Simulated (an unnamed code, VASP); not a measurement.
# BiAs: VASP beside the unnamed code

Aim: how closely do two programs agree when they are given the same cell, functional and k mesh? The cell is generated by rule, not measured, and may not be a known phase. The cell is taken from a series of runs on this material, whose earlier steps may have relaxed, scaled, displaced or heated it; both programs get it as it stands.

Program: the unnamed code. Level of theory: plane waves, with VASP 6.6.1 beside it; PBE. Results are calculated unless marked as measured.

The structure was built from a prototype and need not be the compound's stable phase.

## Step 1: The structure

It takes space group Pnma (No. 62, orthorhombic). Conventional cell: a = 8.738 Å, b = 4.259 Å, c = 6.124 Å, α = 90.00°, β = 90.00°, γ = 90.00°. Nearest to Bi lie 6 As at 2.88 to 3.26 Å. Nearest to As lie 6 Bi at 2.88 to 3.26 Å. Farther neighbours are not listed.

Coordinates:

```cif
data_structure
_symmetry_space_group_name_H-M 'P 1'
_symmetry_Int_Tables_number 1
_cell_length_a 8.7377
_cell_length_b 4.2591
_cell_length_c 6.1240
_cell_angle_alpha 90.000
_cell_angle_beta 90.000
_cell_angle_gamma 90.000
_cell_volume 227.90
loop_
_atom_site_label
_atom_site_type_symbol
_atom_site_fract_x
_atom_site_fract_y
_atom_site_fract_z
_atom_site_occupancy
Bi1 Bi 0.84642 0.75000 0.73435 1
Bi2 Bi 0.15358 0.25000 0.26565 1
Bi3 Bi 0.34642 0.75000 0.76565 1
Bi4 Bi 0.65358 0.25000 0.23435 1
As5 As 0.37465 0.75000 0.23482 1
As6 As 0.12535 0.25000 0.73482 1
As7 As 0.62535 0.25000 0.76518 1
As8 As 0.87465 0.75000 0.26518 1
```

## Step 2: VASP: relaxation of cell and atoms, PBE

The relaxed volume is the usual yardstick between codes: in a stiff, nearly cubic crystal its relative difference is about their pressure difference at one cell divided by the bulk modulus.

Lines of VASP's logs that name or quote its potential files are left out.

INCAR

```
SYSTEM = BiAs
PREC = Accurate
ENCUT = 500
EDIFF = 1E-07
NELM = 120
ISMEAR = 1
SIGMA = 0.2
LREAL = .FALSE.
ALGO = Normal
GGA = PE
NBANDS = 49
LORBIT = 11
LWAVE = .FALSE.
LCHARG = .FALSE.
ISIF = 3
IBRION = 2
NSW = 80
EDIFFG = -0.005
LASPH = .TRUE.
GGA_COMPAT = .FALSE.
NELMIN = 4
KPAR = 2
```

POSCAR

```
BiAs
1.0
    8.7376800000      0.0000000000      0.0000000000
    0.0000000000      4.2590650000      0.0000000000
    0.0000000000      0.0000000000      6.1239960000
Bi As
4 4
Direct
    0.8464170123      0.7499998826      0.7343505776
    0.1535828733      0.2499998826      0.2656494224
    0.3464170123      0.7499998826      0.7656494224
    0.6535828733      0.2499998826      0.2343505776
    0.3746463020      0.7499998826      0.2348159600
    0.1253535836      0.2499998826      0.7348159600
    0.6253535836      0.2499998826      0.7651840400
    0.8746463020      0.7499998826      0.2651840400
```

KPOINTS

```
Automatic mesh
0
Gamma
4 8 6
0 0 0
```

PAW data sets: Bi_d and As (PBE family, release 64).

On the command line:

```bash
$ mpirun -np 2 vasp_std
```

Numbers of over 12 decimals in the logs are rounded to 6 here.

The program printed:

```text
[banner, memory and clock lines left out]
running    2 mpi-ranks, on    1 nodes
 distrk:  each k-point on    1 cores,    2 groups
 distr:  one band on    1 cores,    1 groups

 POSCAR found type information on POSCAR BiAs
 POSCAR found :  2 types and       8 ions
 LDA part: xc-table for (Slater+PW92), standard interpolation
 POSCAR, INCAR and KPOINTS ok, starting setup
 FFT: planning ... GRIDC
 FFT: planning ... GRID_SOFT
 FFT: planning ... GRID
 WAVECAR not read
 entering main loop
       N       E                     dE             d eps       ncg     rms          rms(c)
DAV:   1     0.862901652305E+03    0.86290E+03   -0.37455E+04  5904   0.171E+03
DAV:   2     0.799181686425E+02   -0.78298E+03   -0.76013E+03  5904   0.471E+02
DAV:   3    -0.285131277045E+02   -0.10843E+03   -0.10348E+03  7105   0.187E+02
DAV:   4    -0.345548539782E+02   -0.60417E+01   -0.59090E+01  6904   0.437E+01
DAV:   5    -0.348452106658E+02   -0.29036E+00   -0.28981E+00  7973   0.947E+00    0.468E+00
DAV:   6    -0.340626565790E+02    0.78255E+00   -0.16604E+00  7410   0.591E+00    0.220E+00
DAV:   7    -0.340929844734E+02   -0.30328E-01   -0.45853E-01  7487   0.209E+00    0.122E+00
DAV:   8    -0.340971922599E+02   -0.42078E-02   -0.40162E-02  7318   0.137E+00    0.270E-01
DAV:   9    -0.340946644295E+02    0.25278E-02   -0.94572E-03  7162   0.587E-01    0.751E-02
DAV:  10    -0.340948176555E+02   -0.15323E-03   -0.16740E-03  7786   0.156E-01    0.476E-02
DAV:  11    -0.340948808210E+02   -0.63166E-04   -0.21125E-04  7441   0.862E-02    0.153E-02
DAV:  12    -0.340948693989E+02    0.11422E-04   -0.32175E-05  7144   0.323E-02    0.833E-03
DAV:  13    -0.340948685567E+02    0.84225E-06   -0.48863E-06  6257   0.787E-03    0.299E-03
DAV:  14    -0.340948693607E+02   -0.80400E-06   -0.67958E-07  6485   0.479E-03    0.140E-03
DAV:  15    -0.340948696088E+02   -0.24812E-06   -0.22811E-07  4746   0.261E-03    0.794E-04
DAV:  16    -0.340948696562E+02   -0.47386E-07   -0.46676E-08  3734   0.144E-03
   1 F= -.34094870E+02 E0= -.34098446E+02  d E =-.340949E+02
[... from here on, the cycles between the ionic steps are left out ...]
   2 F= -.34094950E+02 E0= -.34098505E+02  d E =-.803132E-04
   3 F= -.34094948E+02 E0= -.34098504E+02  d E =-.787889E-04
   4 F= -.34094980E+02 E0= -.34098527E+02  d E =-.312154E-04
   5 F= -.34095049E+02 E0= -.34098570E+02  d E =-.100783E-03
   6 F= -.34095016E+02 E0= -.34098483E+02  d E =-.676440E-04
   7 F= -.34095060E+02 E0= -.34098561E+02  d E =-.111966E-03
   8 F= -.34095075E+02 E0= -.34098575E+02  d E =-.150762E-04
   9 F= -.34095100E+02 E0= -.34098596E+02  d E =-.392782E-04
 curvature:  -2.30 expect dE=-0.414E-04 dE for cont linesearch -0.183E-05
 ZBRENT: extrapolating
 opt :   1.0272  next Energy=   -34.095102 (dE=-0.415E-04)
 bond charge predicted
       N       E                     dE             d eps       ncg     rms          rms(c)
DAV:   1    -0.340950871074E+02    0.12585E-04   -0.42255E-03  6387   0.263E-01    0.816E-03
DAV:   2    -0.340951017223E+02   -0.14615E-04   -0.16380E-04  8149   0.793E-02    0.550E-03
DAV:   3    -0.340951014546E+02    0.26762E-06   -0.19890E-06  7460   0.972E-03    0.363E-03
DAV:   4    -0.340951011427E+02    0.31198E-06   -0.13135E-06  7322   0.103E-02    0.593E-04
DAV:   5    -0.340951010534E+02    0.89301E-07   -0.20699E-07  3731   0.369E-03
  10 F= -.34095101E+02 E0= -.34098596E+02  d E =-.406425E-04
 curvature:  -2.75 expect dE=-0.562E-04 dE for cont linesearch -0.116E-08
 trial: gam= 0.17397 g(F)=  0.195E-05 g(S)=  0.184E-04 ort =-0.442E-06 (trialstep = 0.365E+00)
 search vector abs. value=  0.343E-04
 reached required accuracy - stopping structural energy minimisation
```

Parts of OUTCAR (step 2):

```text
ion  position               nearest neighbor table
   1  0.846  0.750  0.734-   7 2.88   7 2.88   8 2.88   6 3.24   6 3.24   8 3.26
   2  0.154  0.250  0.266-   5 2.88   5 2.88   6 2.88   8 3.24   8 3.24   6 3.26
   3  0.346  0.750  0.766-   6 2.88   6 2.88   5 2.88   7 3.24   7 3.24   5 3.26
   4  0.654  0.250  0.234-   8 2.88   8 2.88   7 2.88   5 3.24   5 3.24   7 3.26
   5  0.375  0.750  0.235-   2 2.88   2 2.88   3 2.88   4 3.24   4 3.24   3 3.26
   6  0.125  0.250  0.735-   3 2.88   3 2.88   2 2.88   1 3.24   1 3.24   2 3.26
   7  0.625  0.250  0.765-   1 2.88   1 2.88   4 2.88   3 3.24   3 3.24   4 3.26
   8  0.875  0.750  0.265-   4 2.88   4 2.88   1 2.88   2 3.24   2 3.24   1 3.26

  LATTYP: Found a simple orthorhombic cell.
 ALAT       =     4.2590650000
 B/A-ratio  =     1.4378733360
 C/A-ratio  =     2.0515488728

 Subroutine GETGRP returns: Found  8 space group operations
 (whereof  2 operations were pure point group operations)

The static configuration has the point symmetry S_2 .
 The point group associated with its full space group is D_2h.

 Found     60 irreducible k-points:

   k-points           NKPTS =     60   k-points in BZ     NKDIM =     60   number of bands    NBANDS=     49

   dimension x,y,z NGX =    64 NGY =   32 NGZ =   48
   dimension x,y,z NGXF=   128 NGYF=   64 NGZF=   96

   ENCUT  =  500.0 eV  36.75 Ry    6.06 a.u.  15.93  7.77 11.17*2*pi/ulx,y,z

   NELECT =      80.0000    total number of electrons

 k-points in reciprocal lattice and weights: Automatic mesh
   0.00000000  0.00000000  0.00000000       0.005
   0.25000000  0.00000000  0.00000000       0.010
   0.50000000  0.00000000  0.00000000       0.005
   0.00000000  0.12500000  0.00000000       0.010
   0.25000000  0.12500000  0.00000000       0.021
   0.50000000  0.12500000  0.00000000       0.010
   0.00000000  0.25000000  0.00000000       0.010
   0.25000000  0.25000000  0.00000000       0.021
   0.50000000  0.25000000  0.00000000       0.010
[...]
0.25000000  0.50000000  0.50000000       0.010
   0.50000000  0.50000000  0.50000000       0.005

 average (electrostatic) potential at core
       1-105.3926       2-105.3926       3-105.3926       4-105.3926       5 -48.7111
       6 -48.7111       7 -48.7111       8 -48.7111

 E-fermi :   5.7772

 k-point     1 :       0.0000    0.0000    0.0000
  band No.  band energies     occupation
    ...
     36       4.2657      2.00000
     37       4.3287      2.00000
     38       4.5803      2.00000
     39       5.1884      2.00025
     40       5.3041      2.00413
     41       6.3710     -0.00022
     42       6.8094     -0.00000
     43       7.1927     -0.00000
     44       7.6528     -0.00000
     45       7.9569     -0.00000
    ...

 k-point     2 :       0.2500    0.0000    0.0000
  band No.  band energies     occupation
    ...
     35       3.7286      2.00000
     36       4.3370      2.00000
     37       4.4539      2.00000
     38       4.5335      2.00000
     39       5.2003      2.00035
     40       5.8494      0.43095
     41       6.1869     -0.01364
     42       6.5686     -0.00000
     43       7.9177     -0.00000
     44       8.0501     -0.00000
    ...

 k-point     3 :       0.5000    0.0000    0.0000
  band No.  band energies     occupation
    ...
     36       3.8232      2.00000
     37       4.8022      2.00000
     38       4.8022      2.00000
     39       5.1754      2.00018
     40       5.1754      2.00018
     41       7.1427     -0.00000
     42       7.1427     -0.00000
     43       7.5539     -0.00000
     44       7.5539     -0.00000
     45       8.9981     -0.00000
    ...

  Total       -0.0391097      0.0335115     -0.0201139      0.0000000      0.0000000      0.0000000
  in kB       -0.2754281      0.2360029     -0.1416513      0.0000000      0.0000000      0.0000000
  external PRESSURE =      -0.0603588 kB  Pullay stress =       0.0000000 kB

  energy-cutoff  :      500.00
  volume of cell :      227.50
      direct lattice vectors                 reciprocal lattice vectors
     8.736810159  0.000000000  0.000000000     0.114458250  0.000000000  0.000000000
     0.000000000  4.257554707  0.000000000     0.000000000  0.234876606 -0.000000000
     0.000000000  0.000000000  6.116093041     0.000000000 -0.000000000  0.163503072

 POSITION                                       TOTAL-FORCE (eV/Angst)
 -----------------------------------------------------------------------------------
      7.39591      3.19317      4.49619        -0.002667      0.000000      0.000665
      1.34090      1.06439      1.61990         0.002667     -0.000000     -0.000665
      3.02750      3.19317      4.67795        -0.002667     -0.000000     -0.000665
      5.70931      1.06439      1.43814         0.002667      0.000000      0.000665
      3.27829      3.19317      1.43779        -0.001543     -0.000000     -0.000395
      1.09011      1.06439      4.49583         0.001543     -0.000000     -0.000395
      5.45852      1.06439      4.67831         0.001543      0.000000      0.000395
      7.64670      3.19317      1.62026        -0.001543      0.000000      0.000395
 -----------------------------------------------------------------------------------
    total drift:                                0.001564      0.001162      0.000414

  FREE ENERGIE OF THE ION-ELECTRON SYSTEM (eV)
  ---------------------------------------------------
  free  energy   TOTEN  =       -34.0951010534 eV

  energy  without entropy=      -34.1055873060  energy(sigma->0) =      -34.09859647

 reached required accuracy - stopping structural energy minimisation

 total charge
# of ion       s       p       d       tot
------------------------------------------
    1        1.569   1.192   9.940  12.701
    2        1.569   1.192   9.940  12.701
    3        1.569   1.192   9.940  12.701
    4        1.569   1.192   9.940  12.701
    5        1.277   1.407   0.022   2.706
    6        1.277   1.407   0.022   2.706
    7        1.277   1.407   0.022   2.706
    8        1.277   1.407   0.022   2.706
--------------------------------------------------
tot         11.384  10.394  39.848  61.626

[... 3 further parts left out ...]
```

CONTCAR:

```
BiAs
   1.00000000000000
     8.7368101593130181    0.0000000000000000    0.0000000000000000
     0.0000000000000000    4.2575547070158901    0.0000000000000000
     0.0000000000000000    0.0000000000000000    6.1160930407992078
  Bi              As
     4     4
Direct
     0.8465227029324842    0.7499998826000009    0.7351410892400978
     0.1534771826675205    0.2499998826000009    0.2648589107599020
     0.3465227029324842    0.7499998826000009    0.7648589107599022
     0.6534771826675205    0.2499998826000009    0.2351410892400979
     0.3752275012396995    0.7499998826000009    0.2350824899991484
     0.1247723843603052    0.2499998826000009    0.7350824899991483
     0.6247723843603052    0.2499998826000009    0.7649175100008517
     0.8752275012396995    0.7499998826000009    0.2649175100008516
```

The run keeps the 8 symmetry operations of its start, so it cannot find a distortion of lower symmetry.

(Continued in part 2 of 2.)

[Lines on the potential files, build, host, timing and source positions are cut from VASP's logs without a mark.]

[Logs are printed without paths, hosts, clocks, repeated set-up lines and the standing remarks that a program may print on its own settings, such as how far it seeks lower states.]

[Hosts, paths, dates, database ids (printed as entryN), source tags and the programs' standing remarks are cut or masked in the printed files.]

[VASP runs that did not converge can be left out without a line of their own.]
